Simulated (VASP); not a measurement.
# Cs2HgCl4 (P4/mmm) in VASP: single point with r2SCAN

Aim: the single point of Cs2HgCl4 with r2SCAN.

Program: VASP 6.6.1. These are calculated values, not measurements. Logs are shortened: lines on timing, memory, paths and dates and some standing lists are left out, and cuts for length are marked.

## (1) The cell of the first run

Symmetry: P4/mmm, No. 123, tetragonal system. Conventional cell: a = 7.547 Å, b = 7.547 Å, c = 4.762 Å, α = 90.00°, β = 90.00°, γ = 90.00°. Cs (site symmetry mmm) has 8 Cl at 3.59 Å and 4 Hg at 4.46 Å and 2 Cs at 4.76 Å within 4.8 Å. Hg (site symmetry 4/mmm) has 4 Cl at 2.36 Å within 3.1 Å. Within 3.1 Å of Cl (site symmetry m2m) lie 1 Hg at 2.36 Å.

## (2) Single point, r2SCAN

Input file POSCAR:

```
Cs2HgCl4
1.0
    7.5465850000      0.0000000000      0.0000000000
    0.0000000000      7.5465850000      0.0000000000
    0.0000000000      0.0000000000      4.7617230000
Cs Hg Cl
2 1 4
Direct
    0.0000000000      0.5000000000      0.5000000000
    0.5000000000      0.0000000000      0.5000000000
    0.0000000000      0.0000000000      0.0000000000
    0.2210000000      0.2210000000      0.0000000000
    0.7790000000      0.2210000000      0.0000000000
    0.7790000000      0.7790000000      0.0000000000
    0.2210000000      0.7790000000      0.0000000000
```

Input file INCAR.step1:

```
SYSTEM = Cs2HgCl4
PREC     = Accurate       ! precision mode
ENCUT    = 520            ! plane-wave cutoff, eV
ISMEAR   = 1              ! smearing method
SIGMA    = 0.0107         ! smearing width, eV
LREAL    = .FALSE.        ! projectors in reciprocal space
LASPH    = .TRUE.         ! aspherical terms in the spheres
NELM     = 80             ! most SCF steps
NELECT   = 60.0         
NBANDS   = 38             ! bands
GGA      = PE             ! functional
ALGO     = Normal         ! electronic algorithm
EDIFF    = 1E-4           ! SCF threshold, eV
LWAVE    = .TRUE.         ! write WAVECAR
LCHARG   = .FALSE.        ! write CHGCAR
```

Input file INCAR.step2:

```
SYSTEM = Cs2HgCl4
PREC     = Accurate       ! precision mode
ENCUT    = 520            ! plane-wave cutoff, eV
EDIFF    = 1E-6           ! SCF threshold, eV
ISMEAR   = 1              ! smearing method
SIGMA    = 0.0107         ! smearing width, eV
LREAL    = .FALSE.        ! projectors in reciprocal space
LASPH    = .TRUE.         ! aspherical terms in the spheres
NELM     = 80             ! most SCF steps
ALGO     = Normal         ! electronic algorithm
ISIF     = 2              ! what is computed and relaxed
LWAVE    = .FALSE.        ! write WAVECAR
LCHARG   = .FALSE.        ! write CHGCAR
METAGGA  = R2SCAN         ! meta-GGA
LMIXTAU  = .TRUE.       
NELECT   = 60.0         
NBANDS   = 38             ! bands
ISTART   = 1
```

Input file KPOINTS:

```
regular mesh
0
G
  4 4 6
  0 0 0
```

Potentials or basis: VASP PAW PBE potentials, release 64 (Cs_sv, Hg, Cl).

On the command line:

```bash
cat potpaw_PBE.64/Cs_sv/POTCAR potpaw_PBE.64/Hg/POTCAR potpaw_PBE.64/Cl/POTCAR > POTCAR
cp INCAR.step1 INCAR
mpirun -np 1 vasp_std > vasp.out
cp INCAR.step2 INCAR
mpirun -np 1 vasp_std > vasp.out
```

OUTCAR:

```text
SYSTEM = Cs2HgCl4
   PREC = Accurate
   ENCUT = 520
   EDIFF = 1E-6
   ISMEAR = 1
   LREAL = .FALSE.
   LASPH = .TRUE.
   NELM = 80
   ISIF = 2
   METAGGA = R2SCAN
   NELECT = 60.0
   ISTART = 1

 ion  position               nearest neighbor table
   1  0.000  0.500  0.500-
   2  0.500  0.000  0.500-
   3  0.000  0.000  0.000-   4 2.36   5 2.36   6 2.36   7 2.36
   4  0.221  0.221  0.000-   3 2.36
   5  0.779  0.221  0.000-   3 2.36
   6  0.779  0.779  0.000-   3 2.36
   7  0.221  0.779  0.000-   3 2.36

  LATTYP: Found a simple tetragonal cell.
 ALAT       =     7.5465850000
 C/A-ratio  =     0.6309771903

  Lattice vectors:

 A1 = (   7.5465850000,   0.0000000000,   0.0000000000)
 A2 = (   0.0000000000,   7.5465850000,   0.0000000000)
 A3 = (   0.0000000000,   0.0000000000,   4.7617230000)

Analysis of symmetry for initial positions (statically):
=====================================================================
 Subroutine PRICEL returns:
 Original cell was already a primitive cell.

 Routine SETGRP: Setting up the symmetry group for a
 simple tetragonal supercell.

 Subroutine GETGRP returns: Found 16 space group operations
 (whereof 16 operations were pure point group operations)
 out of a pool of 16 trial point group operations.

The static configuration has the point symmetry D_4h.

Analysis of symmetry for dynamics (positions and initial velocities):
=====================================================================
 Subroutine PRICEL returns:
 Original cell was already a primitive cell.

 Routine SETGRP: Setting up the symmetry group for a
 simple tetragonal supercell.

 Subroutine GETGRP returns: Found 16 space group operations
 (whereof 16 operations were pure point group operations)
 out of a pool of 16 trial point group operations.

The dynamic configuration has the point symmetry D_4h.

 Subroutine INISYM returns: Found 16 space group operations
 (whereof 16 operations are pure point group operations),
 and found     1 'primitive' translations

----------------------------------------------------------------------------------------

                                     Primitive cell

  volume of cell :     271.1846

  direct lattice vectors                    reciprocal lattice vectors
     7.546585000  0.000000000  0.000000000     0.132510268  0.000000000  0.000000000
     0.000000000  7.546585000  0.000000000     0.000000000  0.132510268  0.000000000
     0.000000000  0.000000000  4.761723000     0.000000000  0.000000000  0.210008016

  length of vectors
     7.546585000  7.546585000  4.761723000     0.132510268  0.132510268  0.210008016

  position of ions in fractional coordinates (direct lattice)
     0.000000000  0.500000000  0.500000000
     0.500000000  0.000000000  0.500000000
     0.000000000  0.000000000  0.000000000
     0.221000000  0.221000000  0.000000000
     0.779000000  0.221000000  0.000000000
     0.779000000  0.779000000  0.000000000
     0.221000000  0.779000000  0.000000000

  ion indices of the primitive-cell ions
   primitive index   ion index
                 1           1
                 2           2
                 3           3
                 4           4
                 5           5
                 6           6
                 7           7

----------------------------------------------------------------------------------------

 KPOINTS: regular mesh

Automatic generation of k-mesh.
 Grid dimensions read from file:
 generate k-points for:    4    4    6

 Generating k-lattice:

  Cartesian coordinates                     Fractional coordinates (reciprocal lattice)
     0.033127567  0.000000000  0.000000000     0.250000000  0.000000000  0.000000000
     0.000000000  0.033127567  0.000000000     0.000000000  0.250000000  0.000000000
     0.000000000  0.000000000  0.035001336     0.000000000  0.000000000  0.166666667

  Length of vectors
     0.033127567  0.033127567  0.035001336

  Shift w.r.t. Gamma in fractional coordinates (k-lattice)
     0.000000000  0.000000000  0.000000000

 Subroutine IBZKPT returns following result:
 ===========================================

 Found     24 irreducible k-points:

 Following reciprocal coordinates:
            Coordinates               Weight
  0.000000  0.000000  0.000000      1.000000
  0.250000  0.000000  0.000000      4.000000
  0.500000  0.000000  0.000000      2.000000
  0.250000  0.250000  0.000000      4.000000
  0.500000  0.250000  0.000000      4.000000
  0.500000  0.500000  0.000000      1.000000
[... 16 lines left out ...]
  0.500000  0.250000  0.500000      4.000000
  0.500000  0.500000  0.500000      1.000000
   k-points           NKPTS =     24   k-points in BZ     NKDIM =     24   number of bands    NBANDS=     38
   number of dos      NEDOS =    301   number of ions     NIONS =      7
   total plane-waves  NPLWV = 112896
   dimension x,y,z NGX =    56 NGY =   56 NGZ =   36
   dimension x,y,z NGXF=   112 NGYF=  112 NGZF=   72
   ions per type =               2   1   4
   NGX,Y,Z   is equivalent  to a cutoff of  12.34, 12.34, 12.57 a.u.
   NGXF,Y,Z  is equivalent  to a cutoff of  24.67, 24.67, 25.14 a.u.
 SYSTEM =  Cs2HgCl4
   PREC   = accura    normal or accurate (medium, high low for compatibility)
   ISTART =      1    job   : 0-new  1-cont  2-samecut
   ICHARG =      0    charge: 1-file 2-atom 10-const
   ISPIN  =      1    spin polarized calculation?
   LNONCOLLINEAR =      F non collinear calculations
   LSORBIT =      F    spin-orbit coupling
   LASPH  =      T    aspherical Exc in radial PAW
   ENCUT  =  520.0 eV  38.22 Ry    6.18 a.u.  14.03 14.03  8.85*2*pi/ulx,y,z
   NELM   =     80;   NELMIN=  2; NELMDL=  0     # of ELM steps
   EDIFF  = 0.1E-05   stopping-criterion for ELM
   LREAL  =      F    real-space projection
   EDIFFG = 0.1E-04   stopping-criterion for IOM
   NSW    =      0    number of steps for IOM
   IBRION =     -1    ionic relax: 0-MD 1-quasi-New 2-CG
   NFREE  =      0    steps in history (QN), initial steepest desc. (CG)
   ISIF   =      2    stress and relaxation
   ISYM   =      2    0-nonsym 1-usesym 2-fastsym
   POTIM  = 0.5000    time-step for ionic-motion
   TEBEG  =    0.0;   TEEND  =   0.0 temperature during run
   PSTRESS=    0.0 pullay stress
   NELECT =      60.0000    total number of electrons
   NUPDOWN=      -1.0000    fix difference up-down
   EMIN   =  10.00;   EMAX   =-10.00  energy-range for DOS
   EFERMI =   0.00;   METHOD = LEGACY
   ISMEAR =     1;   SIGMA  =   0.01  broadening in eV -4-tet -1-fermi 0-gaus
   EFERMI_NEDOS =   21; number of points for ismear=-14 and -15
   IALGO  =     38    algorithm
   IMIX   =      4    mixing-type and parameters
     AMIX     =   0.40;   BMIX     =  1.00
     AMIX_MAG =   1.60;   BMIX_MAG =  1.00
  volume/ion in A,a.u.               =      38.74       261.43
  Fermi-wavevector in a.u.,A,eV,Ry     =   0.990156  1.871123 13.339269  0.980409
  Thomas-Fermi vector in A             =   2.121806
   LORBIT       =      0    0 simple, 1 ext, 2 COOP (PROOUT), +10 PAW based schemes
   METAGGA = R2SCAN    functional components
   LHFCALC =     F    Hartree Fock is set to
   AEXX    =    0.0000 exact exchange contribution
   IVDW    =     0    specifies the selected vdW correction
   LEPSILON=     F    determine dielectric tensor
   LRPA    =     F    only Hartree local field effects (RPA)
 non-spin polarized calculation
 Methfessel and Paxton  Order N= 1 SIGMA  =   0.01
  energy-cutoff  :      520.00
  volume of cell :      271.18
 maximum number of plane-waves:      7340
   NGX = 29   NGY = 29   NGZ = 17

 number of electron      60.0000000 magnetization

 Free energy of the ion-electron system (eV)
  ---------------------------------------------------
  ext. energy  EPLUGINS =         0.00000000
  ---------------------------------------------------
  free energy    TOTEN  =      -127.54246749 eV

  energy without entropy =     -127.54216644  energy(sigma->0) =     -127.54236714

 E-fermi :   3.5235     XC(G=0):  -8.1047

 val. band max:        3.4465395733   @ k =   0.5000   0.2500   0.5000
 cond. band min:       3.5244000304   @ k =   0.5000   0.2500   0.3333
 fundamental gap:      0.0778604571
 Fermi energy:         3.5234898325

 k-point     1 :       0.0000    0.0000    0.0000
  band No.  band energies     occupation
      1     -22.0634      2.00000
      2     -22.0511      2.00000
      3     -15.7359      2.00000
      4     -15.2561      2.00000
      5     -15.2561      2.00000
      6     -15.2315      2.00000
[... 30 lines left out ...]
     37       6.2378      0.00000
     38       6.3396      0.00000

 k-point     2 :       0.2500    0.0000    0.0000
  band No.  band energies     occupation
      1     -22.0616      2.00000
      2     -22.0528      2.00000
      3     -15.7364      2.00000
      4     -15.2587      2.00000
      5     -15.2568      2.00000
      6     -15.2289      2.00000
[... 30 lines left out ...]
     37       6.0532      0.00000
     38       6.4081      0.00000

 k-point     3 :       0.5000    0.0000    0.0000
  band No.  band energies     occupation
      1     -22.0573      2.00000
      2     -22.0571      2.00000
      3     -15.7368      2.00000
      4     -15.2608      2.00000
      5     -15.2574      2.00000
      6     -15.2266      2.00000
[... 30 lines left out ...]
     37       5.7537      0.00000
     38       5.7664      0.00000

 k-point     4 :       0.2500    0.2500    0.0000
  band No.  band energies     occupation
      1     -22.0603      2.00000
      2     -22.0541      2.00000
      3     -15.7370      2.00000
      4     -15.2746      2.00000
      5     -15.2415      2.00000
      6     -15.2283      2.00000
[... 30 lines left out ...]
     37       6.2211      0.00000
     38       6.3337      0.00000
[... 703 lines left out ...]
      4     -15.2532      2.00000
      5     -15.2321      2.00000
      6     -15.2178      2.00000
[... 30 lines left out ...]
     37       6.4851      0.00000
     38       6.5048      0.00000

 k-point    23 :       0.5000    0.2500    0.5000
  band No.  band energies     occupation
      1     -22.0394      2.00000
      2     -22.0394      2.00000
      3     -15.7205      2.00000
      4     -15.2652      2.00000
      5     -15.2407      2.00000
      6     -15.2193      2.00000
[... 30 lines left out ...]
     37       6.3592      0.00000
     38       6.7118      0.00000

 k-point    24 :       0.5000    0.5000    0.5000
  band No.  band energies     occupation
      1     -22.0394      2.00000
      2     -22.0394      2.00000
      3     -15.7032      2.00000
      4     -15.2644      2.00000
      5     -15.2414      2.00000
      6     -15.2414      2.00000
[... 30 lines left out ...]
     37       6.3010      0.00000
     38       6.3010      0.00000

------------------------ aborting loop because EDIFF is reached ----------------------------------------

  FORCE on cell =-STRESS in cart. coord.  units (eV):
  Direction    XX          YY          ZZ          XY          YZ          ZX
  --------------------------------------------------------------------------------------
  -------------------------------------------------------------------------------------
  Total       27.4790658     27.4790658      7.9734160      0.0000000     -0.0000000      0.0000000
  in kB      162.3482020    162.3482020     47.1074877      0.0000000     -0.0000000      0.0000000
  external PRESSURE =     123.9346306 kB  Pullay stress =       0.0000000 kB

 VOLUME and BASIS-vectors are now :
 -----------------------------------------------------------------------------
  energy-cutoff  :      520.00
  volume of cell :      271.18
      direct lattice vectors                 reciprocal lattice vectors
     7.546585000  0.000000000  0.000000000     0.132510268  0.000000000  0.000000000
     0.000000000  7.546585000  0.000000000     0.000000000  0.132510268  0.000000000
     0.000000000  0.000000000  4.761723000     0.000000000  0.000000000  0.210008016

 POSITION                                       TOTAL-FORCE (eV/Angst)
 -----------------------------------------------------------------------------------
      0.00000      3.77329      2.38086         0.000000     -0.000000      0.000000
      3.77329      0.00000      2.38086         0.000000     -0.000000      0.000000
      0.00000      0.00000      0.00000         0.000000     -0.000000      0.000000
      1.66780      1.66780      0.00000         3.000011      3.000011      0.000000
      5.87879      1.66780      0.00000        -3.000011      3.000011     -0.000000
      5.87879      5.87879      0.00000        -3.000011     -3.000011      0.000000
      1.66780      5.87879      0.00000         3.000011     -3.000011      0.000000
 -----------------------------------------------------------------------------------
    total drift:                                0.000000      0.000000     -0.000000

  FREE ENERGIE OF THE ION-ELECTRON SYSTEM (eV)
  ---------------------------------------------------
  free  energy   TOTEN  =      -127.5424674912 eV

  energy  without entropy=     -127.5421664352  energy(sigma->0) =     -127.54236714
```

It took 20 min on 1 thread of Intel Xeon 8259CL, shared host; peak memory 0.52 GiB.

What came out:

* Free energy: -127.5425 eV
* Largest force: 4.243 eV/Å

Forces in eV/Å, atoms in the order of the input:
```
Cs   0.000  0.000  0.000
Cs   0.000  0.000  0.000
Hg   0.000  0.000  0.000
Cl   3.000  3.000  0.000
Cl  -3.000  3.000  0.000
Cl  -3.000 -3.000  0.000
Cl   3.000 -3.000  0.000
```

Caveat: the cell carries a net charge on a neutralising background, which shifts energy and pressure; the cell is charged against a uniform background, so pressure and absolute levels hang on convention; the PAW data sets were made with another functional, which shifts forces and pressure a little; spin-orbit coupling is left out, which moves the levels of the heavy elements.
